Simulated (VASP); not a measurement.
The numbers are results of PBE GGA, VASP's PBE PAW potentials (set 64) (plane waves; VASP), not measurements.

VASP input:

File KPOINTS:
```
K-points
0
G
3 7 3
```

**POSCAR**
```
Bi2S3
11.4985230
  1.0000000000   0.0000000000   0.0000000000
  0.0000000000   0.3448275922   0.0000000000
  0.0000000000   0.0000000000   0.9626543340
Bi S
8 12
Cartesian
  0.0175500000   0.0862068981   0.3141526153
  0.9824500000   0.2586206942   0.6485017186
  0.4824500000   0.2586206942   0.7954797823
  0.5175500000   0.0862068981   0.1671745516
  0.1564700000   0.2586206942   0.0314210375
  0.8435300000   0.0862068981   0.9312332965
  0.3435300000   0.0862068981   0.5127482044
  0.6564700000   0.2586206942   0.4499061295
  0.4517900000   0.2586206942   0.3573854215
  0.5482100000   0.0862068981   0.6052689125
  0.0482100000   0.0862068981   0.8387125885
  0.9517900000   0.2586206942   0.1239417455
  0.1216000000   0.2586206942   0.4269853298
  0.8784000000   0.0862068981   0.5356690041
  0.3784000000   0.0862068981   0.9083124968
  0.6216000000   0.2586206942   0.0543418372
  0.7106400000   0.0862068981   0.2971328867
  0.2893600000   0.2586206942   0.6655214472
  0.7893600000   0.2586206942   0.7784600537
  0.2106400000   0.0862068981   0.1841942803
```

**INCAR**
```
! general
SYSTEM  = Bi2S3
PREC    = Accurate
ENCUT   = 300   ! plane-wave cut-off (eV)
LREAL   = Auto   ! projection in real space or not
LASPH   = .TRUE.

! electronic loop
EDIFF   = 1E-6   ! SCF stop (eV)
NELM    = 100   ! most electronic steps
ALGO    = Normal
LMAXMIX = 4   ! l cut-off of mixed one-centre charges

! smearing
ISMEAR  = 0   ! Gaussian
SIGMA   = 0.01   ! width (eV)

! functional
GGA     = PE   ! PBE

! ions
ISIF    = 2

! output
LWAVE   = .FALSE.
LCHARG  = .FALSE.
```

POTCAR, in this order: Bi_d S (PBE.64 set). Program: vasp_std.

What VASP printed:

File OUTCAR:
```
 ion  position               nearest neighbor table
   1  0.018  0.250  0.326-  13 2.65  13 2.65  20 2.68  14 3.01  12 3.05  12 3.05
   2  0.982  0.750  0.674-  14 2.65  14 2.65  19 2.68  13 3.01  11 3.05  11 3.05
   3  0.482  0.750  0.826-  15 2.65  15 2.65  18 2.68  16 3.01  10 3.05  10 3.05
   4  0.518  0.250  0.174-  16 2.65  16 2.65  17 2.68  15 3.01   9 3.05   9 3.05
   5  0.156  0.750  0.033-  12 2.58  20 2.72  20 2.72  11 2.94  11 2.94
   6  0.844  0.250  0.967-  11 2.58  19 2.72  19 2.72  12 2.94  12 2.94
   7  0.344  0.250  0.533-  10 2.58  18 2.72  18 2.72   9 2.94   9 2.94
   8  0.656  0.750  0.467-   9 2.58  17 2.72  17 2.72  10 2.94  10 2.94
   9  0.452  0.750  0.371-   8 2.58   7 2.94   7 2.94   4 3.05   4 3.05
  10  0.548  0.250  0.629-   7 2.58   8 2.94   8 2.94   3 3.05   3 3.05
  11  0.048  0.250  0.871-   6 2.58   5 2.94   5 2.94   2 3.05   2 3.05
  12  0.952  0.750  0.129-   5 2.58   6 2.94   6 2.94   1 3.05   1 3.05
  13  0.122  0.750  0.444-   1 2.65   1 2.65   2 3.01
  14  0.878  0.250  0.556-   2 2.65   2 2.65   1 3.01
  15  0.378  0.250  0.944-   3 2.65   3 2.65   4 3.01
  16  0.622  0.750  0.056-   4 2.65   4 2.65   3 3.01
  17  0.711  0.250  0.309-   4 2.68   8 2.72   8 2.72
  18  0.289  0.750  0.691-   3 2.68   7 2.72   7 2.72
  19  0.789  0.750  0.809-   2 2.68   6 2.72   6 2.72
  20  0.211  0.250  0.191-   1 2.68   5 2.72   5 2.72
  LATTYP: Found a simple orthorhombic cell.
 ALAT       =     3.9650080000
 B/A-ratio  =     2.7916975199
 C/A-ratio  =     2.8999999496
 Subroutine PRICEL returns:
 Original cell was already a primitive cell.
 Subroutine GETGRP returns: Found  8 space group operations
The static configuration has the point symmetry S_2 .
 The point group associated with its full space group is D_2h.
The dynamic configuration has the point symmetry S_2 .
 Subroutine INISYM returns: Found  8 space group operations
 Subroutine IBZKPT returns following result:
 Found     16 irreducible k-points:

 Following reciprocal coordinates:
            Coordinates               Weight
  0.000000  0.000000  0.000000      1.000000
  0.333333  0.000000  0.000000      2.000000
  0.000000  0.142857  0.000000      2.000000
...
```

**OSZICAR**
```
       N       E                     dE             d eps       ncg     rms          rms(c)
DAV:   1     0.182729099529E+04    0.18273E+04   -0.67400E+04  3728   0.124E+03
DAV:   2     0.179046952874E+03   -0.16482E+04   -0.15928E+04  4000   0.385E+02
DAV:   3    -0.767894103042E+02   -0.25584E+03   -0.24634E+03  4566   0.175E+02
DAV:   4    -0.922175760431E+02   -0.15428E+02   -0.15227E+02  4256   0.431E+01
DAV:   5    -0.930873873717E+02   -0.86981E+00   -0.86717E+00  5280   0.922E+00    0.174E+01
DAV:   6    -0.872870745428E+02    0.58003E+01   -0.12598E+01  4816   0.109E+01    0.125E+01
DAV:   7    -0.873744837406E+02   -0.87409E-01   -0.31675E+00  4552   0.359E+00    0.657E+00
DAV:   8    -0.873849693061E+02   -0.10486E-01   -0.34052E-01  4816   0.248E+00    0.932E-01
DAV:   9    -0.873750156068E+02    0.99537E-02   -0.57981E-02  4688   0.930E-01    0.470E-01
DAV:  10    -0.873760436710E+02   -0.10281E-02   -0.97535E-03  4760   0.266E-01    0.221E-01
DAV:  11    -0.873768038544E+02   -0.76018E-03   -0.84538E-04  4256   0.105E-01    0.148E-01
DAV:  12    -0.873768748702E+02   -0.71016E-04   -0.30218E-04  4664   0.655E-02    0.340E-02
DAV:  13    -0.873769293686E+02   -0.54498E-04   -0.10116E-04  4048   0.313E-02    0.275E-02
DAV:  14    -0.873769380052E+02   -0.86366E-05   -0.12793E-05  3864   0.951E-03    0.138E-02
DAV:  15    -0.873769434491E+02   -0.54439E-05   -0.87120E-06  3392   0.933E-03    0.696E-03
DAV:  16    -0.873769435882E+02   -0.13913E-06   -0.94340E-07  2736   0.377E-03
   1 F= -.87376944E+02 E0= -.87376944E+02  d E =-.546506E-13
```

OUTCAR:
```
------------------------ aborting loop because EDIFF is reached ----------------------------------------
  FORCE on cell =-STRESS in cart. coord.  units (eV):
  Direction    XX          YY          ZZ          XY          YZ          ZX
  --------------------------------------------------------------------------------------
  Total        8.0940261      8.8192392      8.1331223      0.0000000     -0.0000000      0.0000000
  in kB       25.6966571     27.9990405     25.8207784      0.0000000     -0.0000000      0.0000000
  external PRESSURE =      26.5054920 kB  Pullay stress =       0.0000000 kB
  volume of cell :      504.66
      direct lattice vectors                 reciprocal lattice vectors
    11.498523000  0.000000000  0.000000000     0.086967691  0.000000000  0.000000000
     0.000000000  3.965008000  0.000000000     0.000000000  0.252206301  0.000000000
     0.000000000  0.000000000 11.069103000     0.000000000  0.000000000  0.090341557
 POSITION                                       TOTAL-FORCE (eV/Angst)
 -----------------------------------------------------------------------------------
      0.20180      0.99125      3.61229        -0.317683      0.000000     -0.088469
     11.29672      2.97376      7.45681         0.317683     -0.000000      0.088469
      5.54746      2.97376      9.14684         0.317683      0.000000     -0.088469
      5.95106      0.99125      1.92226        -0.317683     -0.000000      0.088469
      1.79917      2.97376      0.36130         0.254558     -0.000000     -0.244401
      9.69935      0.99125     10.70781        -0.254558     -0.000000      0.244401
      3.95009      0.99125      5.89585        -0.254558      0.000000     -0.244401
      7.54844      2.97376      5.17326         0.254558     -0.000000      0.244401
      5.19492      2.97376      4.10940        -0.224798     -0.000000     -0.154163
      6.30361      0.99125      6.95970         0.224798      0.000000      0.154163
      0.55434      0.99125      9.64396         0.224798      0.000000     -0.154163
     10.94418      2.97376      1.42515        -0.224798     -0.000000      0.154163
      1.39822      2.97376      4.90970         0.251969     -0.000000      0.164625
     10.10030      0.99125      6.15940        -0.251969     -0.000000     -0.164625
      4.35104      0.99125     10.44425        -0.251969     -0.000000      0.164625
      7.14748      2.97376      0.62485         0.251969     -0.000000     -0.164625
      8.17131      0.99125      3.41659         0.296335     -0.000000     -0.128538
      3.32721      2.97376      7.65251        -0.296335     -0.000000      0.128538
      9.07647      2.97376      8.95114        -0.296335     -0.000000     -0.128538
      2.42205      0.99125      2.11796         0.296335      0.000000      0.128538
 -----------------------------------------------------------------------------------
    total drift:                               -0.000000     -0.000000      0.000000
  FREE ENERGIE OF THE ION-ELECTRON SYSTEM (eV)
  ---------------------------------------------------
  free  energy   TOTEN  =       -87.3769435882 eV

  energy  without entropy=      -87.3769435882  energy(sigma->0) =      -87.37694359
```
(Selected blocks of OUTCAR.)

**OUTCAR**
```
 val. band max:        5.1820211360   @ k =   0.3333   0.0000   0.0000

 cond. band min:       6.6346955233   @ k =   0.0000   0.0000   0.3333


 Fermi energy:         5.2288295687

 k-point     1 :       0.0000    0.0000    0.0000
  band No.  band energies     occupation
      1     -17.3174      2.00000
      2     -17.3172      2.00000
      3     -17.3116      2.00000
      4     -17.3116      2.00000
      5     -17.3065      2.00000
      6     -17.3054      2.00000
      7     -17.3028      2.00000
      8     -17.3018      2.00000
      9     -17.2906      2.00000
     10     -17.2905      2.00000
     11     -17.2901      2.00000
     12     -17.2893      2.00000
     13     -17.2863      2.00000
     14     -17.2863      2.00000
     15     -17.2857      2.00000
     16     -17.2854      2.00000
     17     -17.2786      2.00000
     18     -17.2783      2.00000
     19     -17.2776      2.00000
     20     -17.2772      2.00000
     21     -17.2764      2.00000
     22     -17.2732      2.00000
     23     -17.2716      2.00000
     24     -17.2685      2.00000
     25     -17.2621      2.00000
     26     -17.2611      2.00000
     27     -17.2580      2.00000
     28     -17.2577      2.00000
     29     -17.2555      2.00000
     30     -17.2544      2.00000
     31     -17.2543      2.00000
     32     -17.2540      2.00000
     33     -17.2520      2.00000
     34     -17.2516      2.00000
     35     -17.2464      2.00000
     36     -17.2438      2.00000
     37     -17.2423      2.00000
     38     -17.2423      2.00000
     39     -17.2400      2.00000
     40     -17.2392      2.00000
     41      -8.9270      2.00000
     42      -8.5987      2.00000
     43      -8.0801      2.00000
     44      -7.9883      2.00000
     45      -7.9778      2.00000
     46      -7.6356      2.00000
     47      -7.0599      2.00000
     48      -6.6813      2.00000
     49      -6.5598      2.00000
     50      -6.4174      2.00000
     51      -6.2713      2.00000
...
```

At this cut-off the stress carries a Pulay error, which pulls relaxed volumes low.  Unless said otherwise, spin-orbit coupling is left out, though it shifts the bands of the heavy elements here.

The structure comes from a computed database's Bi2S3 entry, the orthorhombic Pnma phase. The cell was not relaxed at this level. The run is one of a series of settings (KPOINTS 3×7×3 Γ-centred mesh against the base run), some of them coarse on purpose.
